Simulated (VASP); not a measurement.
Magnetocrystalline anisotropy of LiCrO2 (space group R-3m) from spin-orbit runs on the fixed collinear density, with SAXIS along Cartesian [0 0 1] and [1 0 0]. The cell holds a single Cr, so all Cr moments are parallel (ferromagnetic order), whereas real LiCrO2 orders antiferromagnetically at low temperature.

Data:

```
CrLiO2
1.0
    1.48444     0.85704     4.82991
   -1.48444     0.85704     4.82991
    0.00000    -1.71409     4.82991
Li Cr O
1 1 2
Direct
  0.00000   0.00000   0.00000
  0.50000   0.50000   0.50000
  0.24195   0.24195   0.24195
  0.75805   0.75805   0.75805
```

All values below come from PBE GGA + U (Dudarev) with spin-orbit coupling, VASP's PBE PAW potentials (set 64) (plane waves; VASP). Run with 520 eV cut-off, 10×10×10 Γ-centred mesh, tetrahedra with Blöchl corrections, potentials Li_sv Cr_pv O, U − J: Cr 3.70 eV.

Such energies are good to about 0.2 meV per cell.

Q: Which of the two axes is easier, and by how much?

A: The two differ by 0.03 meV per cell, which is within the numerical noise.

The structure comes from a computed database's LiCrO2 entry (R-3m); how it stands against other phases isn't given here. It was relaxed first, which changed the volume by +5 %.
